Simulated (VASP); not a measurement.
Level of theory: PBE GGA with D3 dispersion (zero damping), VASP's PBE PAW potentials (set 64) (plane waves; VASP 6.6.1).

Input for VASP

**KPOINTS**
```
Automatic mesh
0
Gamma
15 15 15
0 0 0
```

### INCAR
```
# general
SYSTEM  = VN
PREC    = Accurate
ENCUT   = 520
LREAL   = .FALSE.
LASPH   = .TRUE.

# electronic loop
EDIFF   = 1E-7
NELM    = 100
ALGO    = Normal
LMAXMIX = 4

# smearing
ISMEAR  = 1
SIGMA   = 0.1

# functional
GGA     = PE
IVDW    = 11

# ions
ISIF    = 2

# output
LWAVE   = .FALSE.
LCHARG  = .FALSE.
```

POSCAR:
```
VN
1
    0.0000000000     2.0242105382     2.0242105382
    2.0242105382     0.0000000000     2.0242105382
    2.0242105382     2.0242105382     0.0000000000
V N
1 1
Direct
  0.0000000000   0.0000000000   0.0000000000
  0.5000000000   0.5000000000   0.5000000000
```

POTCAR, in this order: V_sv N (PBE.64 set). Program: vasp_std.

Predict the energy per atom (σ→0), dispersion energy, pressure, band gap (on the k-mesh).

The energy per atom (σ→0) is -9.980 eV/atom and the dispersion energy is -0.711 eV. The band gap (on the k-mesh) comes out as none (metal, semimetal or under 0.01 eV) and the pressure is 10.83 GPa.

### OSZICAR
```
...
DAV:   8    -0.192849766920E+02    0.92961E-01   -0.82207E-01  3329   0.140E+01    0.168E+00
DAV:   9    -0.192504593527E+02    0.34517E-01   -0.94813E-02  3677   0.476E+00    0.300E-01
DAV:  10    -0.192502528931E+02    0.20646E-03   -0.57103E-03  3250   0.927E-01    0.282E-01
DAV:  11    -0.192500981248E+02    0.15477E-03   -0.68166E-04  3200   0.361E-01    0.630E-02
DAV:  12    -0.192501101261E+02   -0.12001E-04   -0.14093E-04  3200   0.140E-01    0.775E-02
DAV:  13    -0.192500975810E+02    0.12545E-04   -0.49145E-05  3170   0.788E-02    0.421E-03
DAV:  14    -0.192500976492E+02   -0.68212E-07   -0.60156E-07  3440   0.921E-03
   1 F= -.19960849E+02 E0= -.19960474E+02  d E =-.112263E-02
```

The compound is VN in the rock salt structure, which distorts at low temperature. This cell is one point of a volume scan, at 0.97 of the reference volume. The run is not spin-polarised, so no magnetic state was tried. VASP warned that the highest band is occupied, so more bands are needed.
